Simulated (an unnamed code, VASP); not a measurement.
# HfTe2: VASP beside the unnamed code, part 2 of 2

Aim: how closely do two programs agree when they are given the same cell, functional and k mesh? The cell is taken from a series of runs on this material, whose earlier steps may have relaxed, scaled, displaced or heated it; both programs get it as it stands.

VASP 6.6.1 and the unnamed code.

So far: Set-up; VASP: zone-centre phonons, LDA.

### Step 3. The unnamed code: zone-centre phonons, LDA

Level of this step: the unnamed code beside VASP: Kohn-Sham DFT, plane waves, LDA (unnamed code).

The unnamed code runs on its PAW soft_1 files.

The same cell, functional (in two slightly different forms), mesh and smearing now go to the unnamed code, which takes its cutoff from its data sets.

The input, input.yaml:

```yaml
crystal:
  lattice:
    - [3.8019208911, 0.0, 0.0]
    - [-1.9009604455, 3.3913368772, 0.0]
    - [0.0, 0.0, 31.0]
  atoms:
    - { symbol: Hf, position: [0.3354688531, 0.6709377062, 0.3225806452] }
    - { symbol: Te, position: [0.6655989067, 0.3311978135, 0.3811008256] }
    - { symbol: Te, position: [0.6655989067, 0.3311978135, 0.2640604648] }
  periodic: [true, true, false]
kpoints:
  mp_grid: { grid: [12, 12, 1] }
hamiltonian:
  xc: lda
  pseudopotentials: { kind: paw, paw: { folder: soft_1 }, xc_functional: pbe }
scf:
  occupations: { method: gaussian, width: 0.02 }
output:
  eigenvalues: true
phonons:
  method: dfpt
```

Started as:

```console
$ dft run input.yaml --threads 4 --pin off --max-ram 16384MiB --backend cpu --events-out ev --progress --plain --runs-dir out
```

Numbers of over 12 decimals in the logs are rounded to 6 here.

The program printed:

```text
Warning: crystal.symmetry: narrowed to the stabiliser of the run's FFT grids — unitary ops 4 → 2. A phonons.method: dfpt run fills in the rows of the dynamical matrix that it does not solve by its symmetry operations, which is exact only for operations that map its FFT grids onto themselves: filled in by any other, the frequencies could depend on the order in which like atoms are typed, or, by more than the grids' own error, on where the crystal sits among the grids' points. Excluded: 2 operations. The run can therefore solve more perturbations, solve them on more k-points, or both, and cost more. [rest of the remark cut]
Engine: dft, aarch64-unknown-linux-gnu
Pseudopotentials: kind: paw
Pseudopotential: Hf, paw, valence charge 26, recommended cutoff 420 eV (normal), soft_1/Hf.paw
Pseudopotential: Te, paw, valence charge 16, recommended cutoff 420 eV (normal), soft_1/Te.paw
Functional definition: SPW92
  exchange = slater_x
  correlation = pw_c
Crystal: 3 atoms, lattice volume = 399.701 Å³
Basis set: ecut = 420 eV, 7819 PW (Γ), exchange–correlation on 54×54×432 points (8 copies of the dense FFT grid, shifted against one another)
Bands: 35, of which v1, the nominal top of the filled ones, is band 29 counted from 1 (28 counted from 0)
Symmetry: 4 space group operations
k-points: 43 of 144 (irreducible under 2 space group operations, time reversal used)
Non-local potential: Hf, projectors of the file, l = 0: 3, l = 1: 2, l = 2: 2, l = 3: 3
Non-local potential: Te, projectors of the file, l = 0: 2, l = 1: 2, l = 2: 2, l = 3: 1
PAW form: soft (Blöchl's): semilocal exchange-correlation on the pseudo side does not see the compensation charge
PAW frozen core: Hf, regenerated for the run's functional, and the local potential with it (the file was generated under x = pbe(κ = 0.804, μ = 0.219515), c = pbe(β = 0.066725))
PAW frozen core: Te, regenerated for the run's functional, and the local potential with it (the file was generated under x = pbe(κ = 0.804, μ = 0.219515), c = pbe(β = 0.066725))
PAW one-centre angular grid: Hf, 590 points (default); XC on 64 Gauss nodes
PAW one-centre angular grid: Te, 590 points (default); XC on 64 Gauss nodes
Initial density: superposition of atomic densities (neutral atoms: chi_scale 0, normalization atom)
Initial wavefunctions: pseudopotential atomic-orbital guess
Functional: x = slater, c = lda
iter 1 solved again at ethr=1.98e-3 eV; its pass at ethr=3.10e-3 eV (dr2=1.15e0 eV) is discarded
SCF iter   1: F=—  HF=-29134.190552 eV  |F-HF|=—  |Δ(HF+E_count)|=         —  Δρ=1.41e-2  dr2=1.15e0  ethr=1.98e-3  ⟨swp⟩=1.6  Hψ=11878  notcnv=0
preconditioner: auto → Resta (q_TF=auto, 1.978 Å⁻¹)  ε∞=1.8  [insulator: Δε(μ)=0.384 eV  Ē_g=11.105 eV  σ=0.020 eV  W_gap=1.00  n_scr=52 (ndim 8)  ℏωp=10.2 eV  f_vac=0.751  D(μ)=0.00/eV (n_scr^D=0)  ε∞_Penn≈1.8  vacuum switching on, ρ_ref=8.9e-3 e/Å³]
SCF iter   2: F=—  HF=-29133.867473 eV  |F-HF|=—  |Δ(HF+E_count)|=   3.23e-1  Δρ=6.26e-3  dr2=1.90e-1  ethr=1.98e-3  ⟨swp⟩=3.9  Hψ=2686  notcnv=0
SCF iter   3: F=—  HF=-29133.865012 eV  |F-HF|=—  |Δ(HF+E_count)|=   2.46e-3  Δρ=3.84e-3  dr2=2.37e-1  ethr=3.28e-4  ⟨swp⟩=5.5  Hψ=4151  notcnv=0  defer=4
SCF iter   4: F=—  HF=-29133.827342 eV  |F-HF|=—  |Δ(HF+E_count)|=   3.77e-2  Δρ=1.49e-3  dr2=9.31e-3  ethr=3.28e-4  ⟨swp⟩=4.3  Hψ=2764  notcnv=0  defer=21
SCF iter   5: F=—  HF=-29133.826658 eV  |F-HF|=—  |Δ(HF+E_count)|=   6.84e-4  Δρ=3.93e-4  dr2=3.49e-4  ethr=1.60e-5  ⟨swp⟩=3.4  Hψ=3588  notcnv=0  defer=46
SCF iter   6: F=—  HF=-29133.826653 eV  |F-HF|=—  |Δ(HF+E_count)|=   4.95e-6  Δρ=1.17e-4  dr2=2.86e-5  ethr=6.02e-7  ⟨swp⟩=3.4  Hψ=3380  notcnv=0  defer=46
SCF iter   7: F=—  HF=-29133.826655 eV  |F-HF|=—  |Δ(HF+E_count)|=   1.71e-6  Δρ=3.58e-5  dr2=4.42e-6  ethr=4.93e-8  ⟨swp⟩=3.4  Hψ=3472  notcnv=0  defer=46
SCF iter   8: F=—  HF=-29133.826730 eV  |F-HF|=—  |Δ(HF+E_count)|=   7.48e-5  Δρ=1.00e-5  dr2=3.53e-7  ethr=7.62e-9  ⟨swp⟩=2.9  Hψ=3267  notcnv=0  defer=46
SCF iter   9: F=—  HF=-29133.826730 eV  |F-HF|=—  |Δ(HF+E_count)|=   2.74e-8  Δρ=4.64e-6  dr2=5.82e-8  ethr=6.08e-10  ⟨swp⟩=3.0  Hψ=3404  notcnv=0  defer=46
SCF iter  10: F=—  HF=-29133.826730 eV  |F-HF|=—  |Δ(HF+E_count)|=   1.03e-8  Δρ=1.79e-6  dr2=8.54e-9  ethr=1.00e-10  ⟨swp⟩=3.0  Hψ=3093  notcnv=0  defer=46
SCF iter  11: F=—  HF=-29133.826730 eV  |F-HF|=—  |Δ(HF+E_count)|=   1.98e-9  Δρ=9.03e-8  dr2=2.41e-11  ethr=1.47e-11  ⟨swp⟩=2.8  Hψ=2800  notcnv=0  defer=46
SCF iter  12: F=—  HF=-29133.826730 eV  |F-HF|=—  |Δ(HF+E_count)|=  1.09e-10  Δρ=2.37e-8  dr2=8.55e-12  ethr=1.00e-12  ⟨swp⟩=18.6  Hψ=12640  notcnv=0
SCF iter  13: F=—  HF=-29133.826730 eV  |F-HF|=—  |Δ(HF+E_count)|=  2.18e-11  Δρ=3.18e-8  dr2=2.56e-11  ethr=1.00e-12  ⟨swp⟩=8.1  Hψ=7574  notcnv=0
SCF iter  14: F=-29133.826730 eV  HF=-29133.826730 eV  |F-HF|=0.00e0  |Δ(HF+E_count)|=  7.28e-12  Δρ=7.19e-9  dr2=2.75e-13  ethr=1.00e-12  ⟨swp⟩=7.0  Hψ=7488  notcnv=0
SCF 1 converged in 14 iterations: F = -29133.826730 eV  dr2 = 2.75e-13
  greatest PAW one-centre occupation: 0.999 electrons in one spin orbital (limit 2), on the Te atom at site 2 (counted from 0), in its partial waves of l = 2
DFPT response loops at Γ: preconditioner auto → none (partly filled bands, converged f_vac=0.756); β = 0.50; Broyden in place of MSR1
SCF converged after 14 iterations
Free energy (F): -29133.826730 eV
Harris-Foulkes:  -29133.826730 eV  (|F-HF|=0.00e0)
Internal energy: -29133.826730 eV  (E = F + TS)
E sigma→0 (E₀):  -29133.826730 eV
Entropy (-TS):   -0.000000 eV (-0.000 meV/atom)
Fermi energy:    -5.541805 eV
--- Per-component energies (eV) ---
  E_band       = -1587.588421
  E_kinetic    = 755.207543
  E_local      = -154472.751160  (includes V_loc(G=0)·N_el)
  E_nonlocal   = 217.922608
  E_hartree    = 76618.777497
  E_xc         = -507.145964
  E_vxc        = -458.657586  (∫ρ·V_xc dr)
  E_paw        = -16494.220938  (= ΣΔE_a)
  E_vpaw       = -866.865134  (= ΣTr[D̂ρ^β])
  E_aug_tail   = 0.000260  (compensation charges beyond the density's cutoff)
  E_ewald      = 64744.569053
  E_core_change = 3.814372  (= ΣΔE_core)
  E_smearing   = -0.000000  (= −TS)
  E_closure    = 0.000000  (closes the sum)
  Σ components = -29133.826730   (vs F -29133.826730, Δ=0.00e0)
--- Band table (eV; the first three rows and the last of 43) ---
  k-point 0: bands = [... 25 lower, -6.5701, -6.4605, -5.8225, -5.5908, -4.2915, -2.2756, -2.2328, -2.2179, ... 2 higher]
  k-point 1: bands = [... 25 lower, -6.6099, -6.5201, -5.8912, -5.7281, -4.3677, -2.4887, -2.3916, -2.0539, ... 2 higher]
  k-point 2: bands = [... 25 lower, -7.0488, -6.3848, -6.0608, -6.0488, -4.6428, -2.7173, -2.4213, -2.2374, ... 2 higher]
  k-point 42: bands = [... 25 lower, -8.3021, -7.6679, -7.5999, -6.1936, -4.8754, -2.7296, -2.2396, -1.9303, ... 2 higher]
--- Phonons (Γ-DFPT): 9 representative perturbations + reference, on 43 of 144 k-points (Σ response iterations 37) ---
  ASR residual: 1.899e-4 → 0.000e0 eV/Å²; symmetrization residual: 1.492e-5 eV/Å²
  The last average, over the group as it would stand without the narrowing to the FFT grids, took up to 5.849e-6 eV/Å² of the zone centre's force constants
  ASR residual per site (eV/Å²): 1.90e-4 1.42e-4 1.26e-4
  Γ frequencies (cm⁻¹): 0.00 0.00 0.00 51.35 58.82 121.69 133.24 159.16 177.25
  non-analytic LO–TO correction: not included (Born effective charges unavailable; polar crystals: no LO–TO splitting at Γ)
```

Run time: 3 min. Hardware: 4 threads of Arm Neoverse V2, shared host; peak memory 2 GiB.

### Step 4. Differences

Known differences besides the potentials themselves: the unnamed code cuts the interaction across the vacuum, VASP repeats the sheet without a dipole correction; the data sets hold 58 valence electrons in the unnamed code (on its PAW soft_1 files) and 22 in VASP; the cutoff is 420 eV in the unnamed code and 500 eV in VASP; VASP's log shows a relativistic correction to its local exchange, the unnamed code's none. Total energies have different zeros and are not compared.

The two programs side by side:

```
             quantity  unnamed  VASP  difference
optical mode 1 (cm⁻¹)    51.4   50.6     +1.49 %
optical mode 2 (cm⁻¹)    58.8   58.1     +1.30 %
optical mode 3 (cm⁻¹)   121.7  121.6     +0.05 %
optical mode 4 (cm⁻¹)   133.2  133.2     +0.01 %
optical mode 5 (cm⁻¹)   159.2  159.8     -0.42 %
optical mode 6 (cm⁻¹)   177.2  176.4     +0.48 %
```

Modes are paired by rising frequency, not by their patterns, so a pair may set unlike modes beside each other; they are those without the splitting of longitudinal modes. Where the cell holds vacuum, a pressure given here is an average over it and none of the material.

### Step 5. Summary of results

```json
{
 "r.m.s. difference of the optical zone-centre modes, each program's sorted by frequency (zone-centre phonons, LDA)": "0.62 cm⁻¹",
 "difference in optical mode 1 (zone-centre phonons, LDA)": "+1.5 %"
}
```

What this shows: The r.m.s. difference of the optical zone-centre modes, each program's sorted by frequency is 0.62 cm⁻¹ (zone-centre phonons, LDA). The data sets hold unlike numbers of valence electrons (58 in the unnamed code and 22 in VASP), so part of the differences may come from the potentials. Among the rows given in per cent, the largest difference of the zone-centre phonons, LDA pair is in optical mode 1, +1.5 %. Such differences can come from data sets, numerical settings and the points named under the comparisons, not from the functional's error against experiment.

[Lines on the potential files, build, host, timing and source positions are cut from VASP's logs without a mark.]

[Logs are printed without paths, hosts, clocks, repeated set-up lines and the standing remarks that a program may print on its own settings, such as how far it seeks lower states.]

[Hosts, paths, dates, database ids (printed as entryN), source tags and the programs' standing remarks are cut or masked in the printed files.]

[VASP runs that did not converge can be left out without a line of their own.]
